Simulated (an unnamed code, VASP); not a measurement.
# Re (zigzag Re chain) in two plane-wave programs, part 2 of 2

Wanted: the spread between two codes on one cell, functional and k mesh. Of the first pair: The structure shown is the end of the unnamed-code relaxation below.

VASP 6.6.1 and the unnamed code.

So far: Starting point; the unnamed code: relaxation, PBE.

In doubt: warnings of the run leave room for a lower electronic state (step 2), so energies may not be the lowest and differences between runs may mislead.

## 3. VASP: single point, PBE, cell relaxed in part, pair 1

Level of this step: VASP Kohn-Sham DFT of a periodic cell, PBE, VASP PAW PBE potentials, recommended, spin-polarised from a ferromagnetic start; plane waves and PAW (Re) (VASP).

The same cell, functional, mesh and smearing now go to VASP, with its own data sets.

Lines of VASP's logs that name or quote its potential files are left out.

File INCAR:

```
SYSTEM = Re
PREC = Accurate ; ENCUT = 520
EDIFF = 1E-6 ; ISMEAR = -1
SIGMA = 0.05 ; LREAL = .FALSE.
LASPH = .TRUE. ; NELM = 150
ALGO = Normal ; ISIF = 2
LWAVE = .FALSE. ; LCHARG = .FALSE.
ISPIN = 2 ; MAGMOM = 2 2
LORBIT = 11 ; LMAXMIX = 4
GGA = PE ; NBANDS = 18
```

File POSCAR:

```
Re
1.0
    9.0000000000      0.0000000000      0.0000000000
    0.0000000000      7.5000000000      0.0000000000
    0.0000000000      0.0000000000      3.2007525932
Re
2
Direct
    0.4136628638      0.5000000000      0.0000000000
    0.5863371362      0.5000000000      0.5000000000
```

File KPOINTS:

```
Automatic mesh
0
G
  1 1 16
  0 0 0
```

Potentials, in the order of the species: Re (PBE family, release 64).

Run with:

```bash
$ mpirun -np 1 vasp_std > vasp.out
```

Numbers of over 12 decimals in the logs are rounded to 6 here.

The program printed:

```text
[banner, memory and clock lines left out]
POSCAR found type information on POSCAR Re
 POSCAR found :  1 types and       2 ions
 LDA part: xc-table for (Slater+PW92), standard interpolation
 POSCAR, INCAR and KPOINTS ok, starting setup
 FFT: planning ... GRIDC
 FFT: planning ... GRID_SOFT
 FFT: planning ... GRID
 WAVECAR not read
 entering main loop
N       E                     dE             d eps       ncg     rms          rms(c)
DAV:   1     0.467053960714E+02    0.46705E+02   -0.42238E+03  1060   0.569E+02
DAV:   2    -0.139607990312E+02   -0.60666E+02   -0.50704E+02  1152   0.194E+02
DAV:   3    -0.182162967889E+02   -0.42555E+01   -0.40078E+01  1242   0.548E+01
DAV:   4    -0.183189260118E+02   -0.10263E+00   -0.10150E+00  1040   0.868E+00
DAV:   5    -0.183214548984E+02   -0.25289E-02   -0.25214E-02  1136   0.209E+00    0.293E+01
DAV:   6    -0.165979699222E+02    0.17235E+01   -0.32701E+00  1002   0.137E+01    0.135E+01
DAV:   7    -0.166430135163E+02   -0.45044E-01   -0.20780E+00   890   0.966E+00    0.403E+00
DAV:   8    -0.170860720266E+02   -0.44306E+00   -0.26818E-01  1098   0.404E+00    0.109E+00
DAV:   9    -0.173512680635E+02   -0.26520E+00   -0.13637E-01   878   0.180E+00    0.579E-01
DAV:  10    -0.174540878207E+02   -0.10282E+00   -0.54939E-02  1080   0.112E+00    0.313E-01
DAV:  11    -0.174826054944E+02   -0.28518E-01   -0.15172E-02   976   0.674E-01    0.193E-01
DAV:  12    -0.174965637027E+02   -0.13958E-01   -0.66426E-03   992   0.376E-01    0.916E-02
DAV:  13    -0.175017330231E+02   -0.51693E-02   -0.29678E-03   912   0.248E-01    0.475E-02
DAV:  14    -0.175019583870E+02   -0.22536E-03   -0.54453E-04   922   0.157E-01    0.419E-02
DAV:  15    -0.175020024494E+02   -0.44062E-04   -0.21390E-04   724   0.864E-02    0.211E-02
DAV:  16    -0.175019490564E+02    0.53393E-04   -0.75815E-05   814   0.508E-02    0.100E-02
DAV:  17    -0.175019502849E+02   -0.12285E-05   -0.17755E-05   976   0.266E-02    0.541E-03
DAV:  18    -0.175019561850E+02   -0.59002E-05   -0.50373E-06   876   0.165E-02    0.316E-03
DAV:  19    -0.175019571207E+02   -0.93573E-06   -0.34588E-06   856   0.996E-03
   1 F= -.17501957E+02 E0= -.17489462E+02  d E =-.249908E-01  mag=     0.9008
```

From OUTCAR (step 3):

```text
 ion  position               nearest neighbor table
   1  0.414  0.500  0.000-   2 2.23   2 2.23
   2  0.586  0.500  0.500-   1 2.23   1 2.23

The overall configuration has the point symmetry C_2v.
 The point group associated with its full space group is D_2h.

----------------------------------------------------------------------------------------

  volume of cell :     216.0508

  direct lattice vectors                    reciprocal lattice vectors
     9.000000000  0.000000000  0.000000000     0.111111111  0.000000000  0.000000000
     0.000000000  7.500000000  0.000000000     0.000000000  0.133333333  0.000000000
     0.000000000  0.000000000  3.200752593     0.000000000  0.000000000  0.312426522

 Following reciprocal coordinates:
            Coordinates               Weight
  0.000000  0.000000  0.000000      1.000000
  0.000000  0.000000  0.062500      2.000000
  0.000000  0.000000  0.125000      2.000000
  0.000000  0.000000  0.187500      2.000000
  0.000000  0.000000  0.250000      2.000000
  0.000000  0.000000  0.312500      2.000000
  0.000000  0.000000  0.375000      2.000000
  0.000000  0.000000  0.437500      2.000000
  0.000000  0.000000  0.500000      1.000000
   k-points           NKPTS =      9   k-points in BZ     NKDIM =      9   number of bands    NBANDS=     18
   number of dos      NEDOS =    301   number of ions     NIONS =      2
[...]
10      -1.0330      0.00000
     11      -0.5838      0.00000
     12       0.7383      0.00000
     13       1.5917      0.00000
     14       2.3795      0.00000
     15       3.4395      0.00000
     16       4.2273      0.00000
     17       4.4516      0.00000
     18       5.1332      0.00000

 k-point     9 :       0.0000    0.0000    0.5000
  band No.  band energies     occupation
      1      -5.9997      1.00000
      2      -5.9997      1.00000
      3      -5.5378      1.00000
      4      -5.5378      1.00000
      5      -3.9043      1.00000
      6      -3.9043      1.00000
      7      -2.9664      1.00000
      8      -2.9664      1.00000
      9      -1.1461      0.00000
     10      -1.1461      0.00000
     11       0.0083      0.00000
     12       0.0083      0.00000
     13       2.0144      0.00000
     14       2.0144      0.00000
     15       4.0899      0.00000
     16       4.0899      0.00000
     17       4.6973      0.00000
     18       4.6973      0.00000
 Fermi energy:        -2.3119961391

 spin component 2

 k-point     1 :       0.0000    0.0000    0.0000
  band No.  band energies     occupation
      1      -8.0166      1.00000
      2      -7.8512      1.00000
      3      -6.2486      1.00000
      4      -4.8016      1.00000
      5      -4.4237      1.00000
      6      -4.0307      1.00000
      7      -2.5522      0.99187
      8      -2.3702      0.76213
      9      -1.2298      0.00000
     10      -1.1224      0.00000
     11      -0.6027      0.00000
     12      -0.3715      0.00000
     13       1.3133      0.00000
     14       1.7623      0.00000
     15       2.3530      0.00000
     16       3.5829      0.00000
     17       3.8386      0.00000
     18       3.8728      0.00000

 k-point     2 :       0.0000    0.0000    0.0625
  band No.  band energies     occupation
      1      -7.9369      1.00000
      2      -7.7531      1.00000
      3      -6.2544      1.00000
      4      -4.8317      1.00000
      5      -4.3912      1.00000
      6      -4.1892      1.00000
      7      -2.4561      0.94694
      8      -2.2001      0.09648
      9      -1.2201      0.00000
     10      -1.0973      0.00000
     11      -0.8976      0.00000
     12       0.0002      0.00000
     13       1.1312      0.00000
     14       1.6250      0.00000
     15       2.4695      0.00000
     16       3.6363      0.00000
     17       3.8596      0.00000
     18       3.9293      0.00000

 k-point     3 :       0.0000    0.0000    0.1250
  band No.  band energies     occupation
      1      -7.7024      1.00000
      2      -7.4649      1.00000
      3      -6.2555      1.00000
      4      -4.9225      1.00000
      5      -4.5327      1.00000
      6      -4.2965      1.00000
      7      -2.1984      0.09346
      8      -1.8267      0.00006
      9      -1.1821      0.00000
     10      -1.1806      0.00000
     11      -1.0362      0.00000
     12       0.5056      0.00000
     13       0.5199      0.00000
     14       1.6278      0.00000
     15       2.6640      0.00000
     16       3.7970      0.00000
     17       3.9241      0.00000
     18       4.0982      0.00000

 k-point     4 :       0.0000    0.0000    0.1875
  band No.  band energies     occupation
      1      -7.3318      1.00000
      2      -7.0067      1.00000
      3      -6.2111      1.00000
      4      -5.0696      1.00000
      5      -4.9076      1.00000
      6      -4.1482      1.00000
      7      -1.8901      0.00022
      8      -1.4171      0.00000
      9      -1.3473      0.00000
     10      -1.0495      0.00000
     11      -1.0127      0.00000
     12      -0.2121      0.00000
     13       1.0875      0.00000
     14       1.7372      0.00000
     15       2.9126      0.00000
     16       4.0340      0.00000
     17       4.0640      0.00000
     18       4.3776      0.00000

 k-point     5 :       0.0000    0.0000    0.2500
  band No.  band energies     occupation
      1      -6.8746      1.00000
      2      -6.4205      1.00000
      3      -6.0564      1.00000
      4      -5.2568      1.00000
      5      -5.2461      1.00000
      6      -3.9640      1.00000
      7      -1.7313      0.00001
      8      -1.3878      0.00000
      9      -1.3292      0.00000
     10      -1.0605      0.00000
     11      -0.6849      0.00000
     12      -0.5848      0.00000
     13       1.6968      0.00000
     14       1.9062      0.00000
     15       3.2358      0.00000
     16       4.1993      0.00000
     17       4.4122      0.00000
     18       4.7646      0.00000

------------------------ aborting loop because EDIFF is reached ----------------------------------------

  FORCE on cell =-STRESS in cart. coord.  units (eV):
  Direction    XX          YY          ZZ          XY          YZ          ZX
  --------------------------------------------------------------------------------------
  augment    16.27137    18.15983    16.84375    -0.00000     0.00000     0.00000
  -------------------------------------------------------------------------------------
  Total       -0.5534856     -0.3658302     -1.3127873      0.0000000      0.0000000      0.0000000
  in kB       -4.1045074     -2.7129029     -9.7352937      0.0000000      0.0000000      0.0000000
  external PRESSURE =      -5.5175680 kB  Pullay stress =       0.0000000 kB

 VOLUME and BASIS-vectors are now :
 -----------------------------------------------------------------------------
  energy-cutoff  :      520.00
  volume of cell :      216.05
      direct lattice vectors                 reciprocal lattice vectors
     9.000000000  0.000000000  0.000000000     0.111111111  0.000000000  0.000000000
     0.000000000  7.500000000  0.000000000     0.000000000  0.133333333  0.000000000
     0.000000000  0.000000000  3.200752593     0.000000000  0.000000000  0.312426522

 POSITION                                       TOTAL-FORCE (eV/Angst)
 -----------------------------------------------------------------------------------
      3.72297      3.75000      0.00000         0.514970      0.000000      0.000000
      5.27703      3.75000      1.60038        -0.514970      0.000000      0.000000
 -----------------------------------------------------------------------------------
    total drift:                                0.000000     -0.000000     -0.000000

  FREE ENERGIE OF THE ION-ELECTRON SYSTEM (eV)
  ---------------------------------------------------
  free  energy   TOTEN  =       -17.5019571207 eV

  energy  without entropy=      -17.4769662798  energy(sigma->0) =      -17.48946170

 total charge
# of ion       s       p       d       tot
------------------------------------------
    1        0.745   0.278   5.011   6.034
    2        0.745   0.278   5.011   6.034
--------------------------------------------------
tot          1.489   0.557  10.022  12.068

 magnetization (x)
# of ion       s       p       d       tot
------------------------------------------
    1        0.060   0.006   0.251   0.317
    2        0.060   0.006   0.251   0.317
--------------------------------------------------
tot          0.119   0.013   0.502   0.634

[... 4 further parts left out ...]
```

## 4. Comparison

Known differences besides the potentials themselves: the data sets hold 30 valence electrons in the unnamed code (on its default PAW (the set named soft_2) files) and 14 in VASP; the cutoff is 420 eV in the unnamed code and 520 eV in VASP; the unnamed code's pressure holds a Pulay correction, VASP's none; site moments are counted in spheres of each program's own size. Total energies have different zeros and are not compared.

Compared:

| quantity | unnamed code | VASP | difference |
| --- | --- | --- | --- |
| pressure (GPa) | -0.02 | -0.55 | +0.53 |
| total moment (μB) | 0.00 | 0.90 | -0.90 |
| moment on Re1 (μB) | 0.00 | 0.32 | -0.32 |
| moment on Re2 (μB) | 0.00 | 0.32 | -0.32 |

Forces (eV/Å; atoms numbered as in POSCAR):

| atom | unnamed code x, y, z | VASP x, y, z |
| --- | --- | --- |
| Re1 | 0.001, 0.000, 0.000 | 0.515, 0.000, 0.000 |
| Re2 | -0.001, 0.000, 0.000 | -0.515, 0.000, 0.000 |

The forces differ by 297 meV/Å r.m.s., where the r.m.s. force is 0.001 eV/Å in the unnamed code and 0.297 eV/Å in VASP: the atoms lie near their places of rest in the unnamed code, so a percentage would say little (all taken over all components). The two runs ended with unlike total or site moments, perhaps in different magnetic states: the unnamed code left the typed order; the other differences may follow from that, so they don't measure the programs' precision.

## 5. The unnamed code: relaxation, PBE

The two programs are compared at the cell with which this relaxation starts, whose forces are those of its first step. The cell compared in this pair holds 341.98 Å³, against 216.05 Å³ for the pair before.

The structure compared here is the start of the unnamed-code relaxation; VASP solves that cell, so the two are compared at the walk's first step.

This is the run of step 2 again, met here at its other cell.

## 6. VASP: single point, PBE, start cell, pair 2

The same cell, functional, mesh and smearing now go to VASP, with its own data sets.

File INCAR:

```
SYSTEM = Re
ALGO = Normal ; EDIFF = 1E-6
ENCUT = 520 ; GGA = PE
ISIF = 2 ; ISMEAR = -1
ISPIN = 2 ; LASPH = .TRUE.
LCHARG = .FALSE. ; LMAXMIX = 4
LORBIT = 11 ; LREAL = .FALSE.
LWAVE = .FALSE. ; MAGMOM = 2 2
NBANDS = 18 ; NELM = 150
PREC = Accurate ; SIGMA = 0.05
```

File POSCAR:

```
Re
1.0
    9.0000000000      0.0000000000      0.0000000000
    0.0000000000      7.5000000000      0.0000000000
    0.0000000000      0.0000000000      5.0663532878
Re
2
Direct
    0.4251714490      0.5000000000      0.0000000000
    0.5748285510      0.5000000000      0.5000000000
```

File KPOINTS:

```
k-points
0
G
  1 1 16
  0 0 0
```

Run with:

```bash
$ mpirun -np 1 vasp_std > vasp.out
```

The program printed:

```text
[... set-up lines as in an earlier step ...]
 entering main loop
N       E                     dE             d eps       ncg     rms          rms(c)
DAV:   1     0.436255655955E+02    0.43626E+02   -0.35209E+03   970   0.516E+02
DAV:   2    -0.457824126157E+01   -0.48204E+02   -0.39085E+02  1212   0.193E+02
DAV:   3    -0.121437915591E+02   -0.75656E+01   -0.63712E+01  1286   0.454E+01
DAV:   4    -0.124817410123E+02   -0.33795E+00   -0.31989E+00  1032   0.922E+00
[...]
DAV:  18    -0.120179200038E+02   -0.14334E-04   -0.21837E-05   746   0.327E-02    0.281E-03
DAV:  19    -0.120179188070E+02    0.11967E-05   -0.83072E-06   706   0.147E-02    0.140E-03
DAV:  20    -0.120179188791E+02   -0.72020E-07   -0.12215E-06   796   0.756E-03
   1 F= -.12017919E+02 E0= -.11995677E+02  d E =-.444847E-01  mag=     5.1592
```

From OUTCAR (step 6):

```text
 POSITION                                       TOTAL-FORCE (eV/Angst)
 -----------------------------------------------------------------------------------
      3.82654      3.75000      0.00000         3.178658      0.000000      0.000000
      5.17346      3.75000      2.53318        -3.178658      0.000000      0.000000
 -----------------------------------------------------------------------------------
    total drift:                               -0.000000      0.000000     -0.000000

  FREE ENERGIE OF THE ION-ELECTRON SYSTEM (eV)
  ---------------------------------------------------
  free  energy   TOTEN  =       -12.0179188791 eV

  energy  without entropy=      -11.9734341967  energy(sigma->0) =      -11.99567654

 magnetization (x)
# of ion       s       p       d       tot
------------------------------------------
    1        0.104   0.005   2.049   2.158
    2        0.104   0.005   2.049   2.158
--------------------------------------------------
tot          0.207   0.010   4.099   4.316
```

## 7. Side by side

What differs besides the data sets and the points named for the pairs above, as far as they apply: the data sets hold 30 valence electrons in the unnamed code (on its default PAW (the set named soft_2) files) and 14 in VASP. Total energies have different zeros and are not compared.

Forces (eV/Å; atoms numbered as in POSCAR):

| atom | unnamed code x, y, z | VASP x, y, z |
| --- | --- | --- |
| Re1 | 3.174, 0.000, 0.000 | 3.179, 0.000, 0.000 |
| Re2 | -3.174, 0.000, 0.000 | -3.179, 0.000, 0.000 |

The forces differ by 2.4 meV/Å r.m.s., which is 0.1 % of the r.m.s. force of 1.835 eV/Å (both taken over all components). Moments aren't recorded for both runs of this pair, so they may hold unlike magnetic states.

## 8. Summary of results

- difference in total moment (single point, PBE, cell relaxed in part, pair 1): -0.90 μB
- r.m.s. force difference (single point, PBE, cell relaxed in part, pair 1): 100 % of the r.m.s. force
- r.m.s. force difference (single point, PBE, start cell, pair 2): 0.13 % of the r.m.s. force

**Reading.** The r.m.s. force difference is 100 % of the r.m.s. force (single point, PBE, cell relaxed in part, pair 1), beyond the 3 % picked in this series as the mark of a large difference. The data sets hold unlike numbers of valence electrons (30 in the unnamed code and 14 in VASP), so part of the differences may come from the potentials. The single point, PBE, cell relaxed in part, pair 1 pair compares unlike magnetic states, so its differences don't measure the programs. The runs of the single point, PBE, cell relaxed in part, pair 1 pair ended with unlike moments, so it says little about numerical agreement. By the marks of this series, far apart in the single point, PBE, cell relaxed in part, pair 1 pair: the r.m.s. force difference, 100 % of the r.m.s. force. What causes the difference of the single point, PBE, cell relaxed in part, pair 1 pair stays open here. How closely two codes agree says nothing of how well the functional describes the real material.

[Lines on the potential files, build, host, timing and source positions are cut from VASP's logs without a mark.]

[Logs are printed without paths, hosts, clocks, repeated set-up lines and the standing remarks that a program may print on its own settings, such as how far it seeks lower states.]

[Hosts, paths, dates, database ids (printed as entryN), source tags and the programs' standing remarks are cut or masked in the printed files.]

[VASP runs that did not converge can be left out without a line of their own.]
